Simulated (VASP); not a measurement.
OSZICAR of a VASP run on ZnSnO3 (atoms displaced from the space group 161 structure):

### OSZICAR
```
       N       E                     dE             d eps       ncg     rms          rms(c)
DAV:   1     0.109425408257E+04    0.10943E+04   -0.35637E+04  6812   0.222E+03
DAV:   2     0.144600887121E+03   -0.94965E+03   -0.91604E+03  6916   0.620E+02
DAV:   3    -0.494197166917E+02   -0.19402E+03   -0.19000E+03  6968   0.242E+02
DAV:   4    -0.633865495986E+02   -0.13967E+02   -0.13779E+02  7976   0.712E+01
DAV:   5    -0.637994777909E+02   -0.41293E+00   -0.41162E+00  7728   0.127E+01    0.198E+01
DAV:   6    -0.541136051622E+02    0.96859E+01   -0.30714E+01 12228   0.954E+01    0.921E+00
DAV:   7    -0.549455699911E+02   -0.83196E+00   -0.10302E+01  7052   0.166E+01    0.642E+00
DAV:   8    -0.550077126231E+02   -0.62143E-01   -0.29461E+00 10068   0.149E+01    0.296E+00
DAV:   9    -0.547846571728E+02    0.22306E+00   -0.89894E-01 10880   0.134E+01    0.504E-01
DAV:  10    -0.547947708704E+02   -0.10114E-01   -0.12486E-01  7448   0.248E+00    0.164E-01
DAV:  11    -0.547956136784E+02   -0.84281E-03   -0.60477E-03  9328   0.978E-01    0.166E-01
DAV:  12    -0.547954778653E+02    0.13581E-03   -0.21368E-03  9872   0.568E-01    0.559E-02
DAV:  13    -0.547954975165E+02   -0.19651E-04   -0.31411E-04  8432   0.206E-01    0.195E-02
DAV:  14    -0.547955015657E+02   -0.40492E-05   -0.35937E-05  9948   0.587E-02    0.749E-03
DAV:  15    -0.547955024036E+02   -0.83789E-06   -0.94092E-06  6696   0.390E-02
   1 F= -.54795502E+02 E0= -.54795502E+02  d E =-.401613E-19
```

Problem. Which electronic solver shows in the log?

Solution. It is blocked Davidson (ALGO = Normal, or the opening steps of other solvers). The INCAR had ALGO = Normal.

Problem. Can the final energy be trusted as converged?

Solution. Self-consistency was reached. It stopped with EDIFF = 1E-6, NELM = 100 (PBE GGA, plane waves, VASP's PBE PAW potentials (set 64)).

The structure comes from a computed database's ZnSnO3 entry; how it stands against other phases isn't given here. The cell was not relaxed at this level, atoms are displaced from their ideal sites.
